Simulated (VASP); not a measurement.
OSZICAR of a VASP run on TaC (rock salt):

File OSZICAR:
```
       N       E                     dE             d eps       ncg     rms          rms(c)
DAV:   1     0.742676211759E+02    0.74268E+02   -0.82531E+03  3190   0.134E+03
DAV:   2    -0.245908341841E+02   -0.98858E+02   -0.95398E+02  3589   0.317E+02
DAV:   3    -0.277373724092E+02   -0.31465E+01   -0.30748E+01  4088   0.501E+01
DAV:   4    -0.277838166928E+02   -0.46444E-01   -0.45944E-01  3730   0.552E+00
DAV:   5    -0.277855601580E+02   -0.17435E-02   -0.16388E-02  4057   0.591E-01    0.261E+01
DAV:   6    -0.243990506634E+02    0.33865E+01   -0.16246E+01  3484   0.320E+01    0.101E+01
DAV:   7    -0.243221317190E+02    0.76919E-01   -0.34522E-01  3486   0.528E+00    0.601E+00
DAV:   8    -0.242893159058E+02    0.32816E-01   -0.68243E-02  3439   0.230E+00    0.337E-01
DAV:   9    -0.242880185167E+02    0.12974E-02   -0.82321E-03  3677   0.582E-01    0.147E-01
DAV:  10    -0.242878585660E+02    0.15995E-03   -0.11246E-03  3626   0.341E-01    0.292E-02
DAV:  11    -0.242878371608E+02    0.21405E-04   -0.73989E-05  3663   0.829E-02    0.136E-02
DAV:  12    -0.242878370259E+02    0.13493E-06   -0.23298E-06  3737   0.176E-02    0.163E-03
DAV:  13    -0.242878371187E+02   -0.92819E-07   -0.33455E-08  1952   0.236E-03
   1 F= -.24287837E+02 E0= -.24287837E+02  d E =0.000000E+00
```

Question: Which electronic solver shows in the log?

Answer: It is blocked Davidson (ALGO = Normal, or the opening steps of other solvers). The INCAR had ALGO = Normal.

Question: Can the final energy be trusted as converged?

Answer: Self-consistency was reached. It stopped with EDIFF = 1E-7, NELM = 100 (LDA (Ceperley-Alder, Perdew-Zunger), plane waves, VASP's LDA PAW potentials (set 64)).

The compound is TaC in the rock salt structure. It was relaxed first. The electron count is odd and the run is not spin-polarised, which forces a metal.
